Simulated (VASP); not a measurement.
Level of theory: PBE GGA, VASP's PBE PAW potentials (set 64) (plane waves; VASP 6.6.1).

The input files of a VASP run:

File KPOINTS:
```
Automatic mesh
0
Gamma
3 3 1
0 0 0
```

### INCAR
```
ALGO  =  Normal
DIPOL  =  0.5 0.5 0.5
EDIFF  =  1E-6
ENCUT  =  450
GGA  =  PE
IDIPOL  =  3
ISMEAR  =  0
ISPIN  =  2
LASPH  =  T
LCHARG  =  F
LDIPOL  =  T
LMAXMIX  =  4
LORBIT  =  11
LREAL  =  Auto
LVHAR  =  T
LWAVE  =  F
MAGMOM  =  60*0.0167
NELM  =  100
NELMIN  =  4
NUPDOWN  =  1
PREC  =  Normal
SIGMA  =  0.05
SYMPREC  =  1E-4
SYSTEM  =  Al in layer 4 of a Ge(100) film
```

**POSCAR**
```
Al in layer 4 of a Ge(100) film
1
    8.1458700000     0.0000000000     0.0000000000
    0.0000000000     8.1458700000     0.0000000000
    0.0000000000     0.0000000000    31.3220000000
Ge Al H
43 1 16
Direct
  0.0000172460   0.0001721841   0.2703522484
  0.2498434894   0.9998575936   0.3156028424
  0.2500732203   0.2500056229   0.3619776555
  0.0000146620   0.2500163979   0.4080608933
  0.9999817637   0.9996139774   0.4539322403
  0.2516848424   0.0016832428   0.5000130805
  0.2480565977   0.2500634013   0.5461993219
  0.0000472302   0.0014627695   0.6381183730
  0.2482460946   0.9980822872   0.6843090852
  0.2500197899   0.2499701809   0.7294728065
  0.0000172272   0.4998482044   0.2703531364
  0.2498483705   0.5001616843   0.3156055777
  0.2503855754   0.7500264419   0.3619517593
  0.0000333281   0.7500159406   0.4080177005
  0.9999825928   0.5004200895   0.4539365192
  0.2517847328   0.4983378201   0.4999931817
  0.2494497516   0.7499830880   0.5459395989
  0.9999794553   0.7502534773   0.5926821750
  0.0000708729   0.4996298753   0.6383943568
  0.2484281613   0.5019783414   0.6843542922
  0.2510381856   0.7500172908   0.7298463518
  0.5000033822   0.0000840260   0.2704084116
  0.7501634009   0.9998603431   0.3156009736
  0.7499395039   0.2500053774   0.3619821621
  0.4999972828   0.2500245697   0.4080728766
  0.5000351162   0.9988921484   0.4538078509
  0.7483487030   0.0019395874   0.5000634610
  0.7539552244   0.2500733794   0.5465736670
  0.5004508782   0.2499900219   0.5910199884
  0.4999699743   0.0007390601   0.6382998558
  0.7518300238   0.9981332789   0.6842874709
  0.7500206337   0.2499691521   0.7294763582
  0.5000033046   0.4999334150   0.2704079945
  0.7501585423   0.5001589632   0.3156037421
  0.7496684592   0.7500267898   0.3619613456
  0.4999515921   0.7499863041   0.4078283319
  0.4999859844   0.5011618304   0.4537857712
  0.7482517834   0.4980850166   0.5000434469
  0.7506486139   0.7499839360   0.5459184880
  0.4999953565   0.7500121642   0.5918970043
  0.4999692595   0.4993092724   0.6382819950
  0.7516416388   0.5019242822   0.6843332356
  0.7488051260   0.7500173556   0.7298749605
  0.0006825386   0.2503612113   0.5922369845
  0.0000016097   0.1495637502   0.2396309586
  0.0000078155   0.8505757774   0.2396804926
  0.3993251583   0.2500337469   0.7603751511
  0.1009111008   0.2500114184   0.7602952641
  0.0000079784   0.6494471643   0.2396804371
  0.0000014370   0.3504562880   0.2396322472
  0.3996916109   0.7500044638   0.7606513076
  0.1010276456   0.7500021003   0.7602392342
  0.5000091643   0.1495022058   0.2396592419
  0.5000116118   0.8505707695   0.2396810893
  0.8991217364   0.2500116445   0.7602959432
  0.6007031092   0.2500342020   0.7603707723
  0.5000117813   0.6494494310   0.2396812243
  0.5000090998   0.3505154032   0.2396595111
  0.8990144942   0.7500019820   0.7602389158
  0.6003481344   0.7500032560   0.7606256370
```

POTCAR, in this order: Ge Al H (PBE.64 set). Program: vasp_std. Read from the step before: WAVECAR.

The run wrote:

File OSZICAR:
```
       N       E                     dE             d eps       ncg     rms          rms(c)
DAV:   1    -0.245256067789E+03   -0.24526E+03   -0.14831E-02  3944   0.511E-01    0.975E-02
DAV:   2    -0.245258233050E+03   -0.21653E-02   -0.68211E-02  4320   0.109E+00    0.151E-01
DAV:   3    -0.245252297145E+03    0.59359E-02   -0.21424E-02  4472   0.609E-01    0.115E-02
DAV:   4    -0.245252319469E+03   -0.22324E-04   -0.29333E-04  3256   0.272E-02    0.746E-03
DAV:   5    -0.245252318070E+03    0.13991E-05   -0.18518E-05  3168   0.868E-03    0.507E-03
DAV:   6    -0.245252317480E+03    0.58960E-06   -0.13356E-06  2192   0.265E-03
   1 F= -.24525232E+03 E0= -.24524958E+03  d E =-.547122E-02  mag=     1.0000
```

### OUTCAR
```
------------------------ aborting loop because EDIFF is reached ----------------------------------------
  FORCE on cell =-STRESS in cart. coord.  units (eV):
  Direction    XX          YY          ZZ          XY          YZ          ZX
  --------------------------------------------------------------------------------------
  Total       10.1398115      8.8676251     -0.2173975     -0.0105531     -0.0266163      0.0279467
  in kB        7.8165666      6.8358649     -0.1675871     -0.0081351     -0.0205180      0.0215435
  external PRESSURE =       4.8282814 kB  Pullay stress =       0.0000000 kB
  volume of cell :     2078.38
      direct lattice vectors                 reciprocal lattice vectors
     8.145870000  0.000000000  0.000000000     0.122761596  0.000000000  0.000000000
     0.000000000  8.145870000  0.000000000     0.000000000  0.122761596  0.000000000
     0.000000000  0.000000000 31.322000000     0.000000000  0.000000000  0.031926441
 POSITION                                       TOTAL-FORCE (eV/Angst)
 -----------------------------------------------------------------------------------
      0.00014      0.00140      8.46797        -0.001221      0.002559     -0.006840
      2.03519      8.14471      9.88531         0.007117      0.011217      0.017445
      2.03706      2.03651     11.33786        -0.005373     -0.000199     -0.067767
      0.00012      2.03660     12.78128         0.001037      0.000721     -0.009500
      8.14572      8.14273     14.21807        -0.003971      0.050601      0.036923
      2.05019      0.01371     15.66141         0.003659     -0.016685     -0.012620
      2.02064      2.03698     17.10806         0.020823     -0.002359      0.008310
      0.00038      0.01192     19.98714        -0.008453      0.011131      0.013973
      2.02218      8.13025     21.43393         0.001042      0.014186      0.017431
      2.03663      2.03622     22.84855         0.033632     -0.001198     -0.062536
      0.00014      4.07170      8.46800        -0.001325     -0.002107     -0.006401
      2.03523      4.07425      9.88540         0.006690     -0.010357      0.017831
      2.03961      6.10962     11.33705        -0.024993     -0.000563     -0.083282
      0.00027      6.10953     12.77993         0.001355     -0.000190     -0.044790
      8.14573      4.07636     14.21820        -0.004175     -0.057847      0.043571
      2.05101      4.05940     15.66079         0.000302      0.018099     -0.012928
      2.03199      6.10926     17.09992        -0.038783      0.002752     -0.004878
      8.14570      6.11147     18.56399         0.010453     -0.012085      0.075827
      0.00058      4.06992     19.99579         0.001075     -0.042998     -0.046728
      2.02366      4.08905     21.43535         0.009178     -0.013233      0.027266
      2.04492      6.10954     22.86025         0.072895      0.003919      0.032526
      4.07296      0.00068      8.46973        -0.000220     -0.000091      0.000243
      6.11073      8.14473      9.88525        -0.005484      0.009875      0.018890
      6.10891      2.03651     11.33801         0.005338      0.000068     -0.068407
      4.07291      2.03667     12.78166        -0.001122     -0.001491     -0.028248
      4.07322      8.13685     14.21417        -0.005881      0.020410     -0.059726
      6.09595      0.01580     15.66299         0.004011      0.006831      0.010682
      6.14162      2.03707     17.11978        -0.103740     -0.000578     -0.072623
      4.07661      2.03639     18.51193         0.021875     -0.000102      0.067330
      4.07269      0.00602     19.99283         0.001518     -0.016267      0.029132
      6.12431      8.13066     21.43325        -0.008456      0.013699      0.024376
      6.10957      2.03622     22.84866        -0.032506     -0.001222     -0.066736
      4.07296      4.07239      8.46972        -0.000175      0.000325      0.000616
      6.11069      4.07423      9.88534        -0.004901     -0.009005      0.019215
      6.10670      6.10962     11.33735         0.018661     -0.000839     -0.082412
      4.07254      6.10929     12.77400         0.008952      0.004833     -0.072489
      4.07282      4.08240     14.21348         0.010313     -0.021437     -0.061203
      6.09516      4.05734     15.66236         0.003937     -0.004834      0.007823
      6.11469      6.10927     17.09926         0.015876     -0.000690     -0.002871
      4.07290      6.10950     18.53940         0.006882      0.003566      0.038600
      4.07268      4.06731     19.99227         0.001435      0.015191      0.025969
      6.12278      4.08861     21.43469        -0.019888     -0.007248      0.031803
      6.09967      6.10954     22.86114        -0.006458      0.003737      0.014289
      0.00556      2.03941     18.55005         0.052890      0.035006      0.124779
      0.00001      1.21833      7.50572         0.000116      0.028090      0.035831
      0.00006      6.92868      7.50727        -0.000364     -0.026609      0.039018
      3.25285      2.03674     23.81647         0.002640     -0.001242     -0.065088
      0.82201      2.03656     23.81397        -0.039672     -0.000226     -0.029729
      0.00006      5.29031      7.50727        -0.000323      0.025171      0.039247
      0.00001      2.85477      7.50576         0.000154     -0.029142      0.035630
      3.25584      6.10944     23.82512         0.043651      0.002017      0.017552
      0.82296      6.10942     23.81221        -0.066766     -0.000703     -0.010278
      4.07301      1.21783      7.50661        -0.000465      0.022529      0.043425
      4.07303      6.92864      7.50729        -0.000519     -0.022221      0.044205
      7.32413      2.03656     23.81399         0.040036     -0.000235     -0.028732
      4.89325      2.03675     23.81633        -0.004362     -0.001333     -0.064432
      4.07303      5.29033      7.50730        -0.000528      0.021102      0.044232
      4.07301      2.85525      7.50662        -0.000479     -0.023680      0.043256
      7.32326      6.10942     23.81220         0.055480     -0.000715     -0.014995
      4.89036      6.10943     23.82432        -0.072424      0.002096      0.038992
 -----------------------------------------------------------------------------------
    total drift:                                0.025869      0.029986     -0.221711
  FREE ENERGIE OF THE ION-ELECTRON SYSTEM (eV)
  ---------------------------------------------------
  free  energy   TOTEN  =      -245.2523174804 eV

  energy  without entropy=     -245.2468462610  energy(sigma->0) =     -245.24958187

 total charge

# of ion       s       p       d       tot
------------------------------------------
    1        1.102   1.363   0.081   2.546
    2        1.122   1.230   0.053   2.405
    3        1.129   1.207   0.054   2.391
    4        1.132   1.209   0.054   2.396
    5        1.134   1.202   0.054   2.390
    6        1.135   1.202   0.054   2.391
    7        1.138   1.242   0.049   2.429
    8        1.134   1.243   0.049   2.426
    9        1.122   1.227   0.053   2.403
   10        1.103   1.353   0.080   2.536
   11        1.102   1.363   0.081   2.546
   12        1.122   1.230   0.053   2.405
   13        1.130   1.210   0.054   2.393
   14        1.132   1.210   0.055   2.396
   15        1.134   1.202   0.053   2.390
   16        1.135   1.202   0.054   2.391
   17        1.135   1.199   0.053   2.386
   18        1.135   1.196   0.054   2.385
   19        1.133   1.243   0.049   2.425
   20        1.122   1.229   0.053   2.404
   21        1.103   1.367   0.082   2.552
   22        1.102   1.362   0.080   2.545
   23        1.122   1.230   0.053   2.405
   24        1.129   1.207   0.054   2.391
...
```
(Selected blocks of OUTCAR.)

This is a single-point run: its electronic loop converged, but the geometry isn't fully relaxed, with forces of up to 0.14 eV/Å left on the atoms.

The cell is a thin slab with vacuum, built from Ge (diamond).
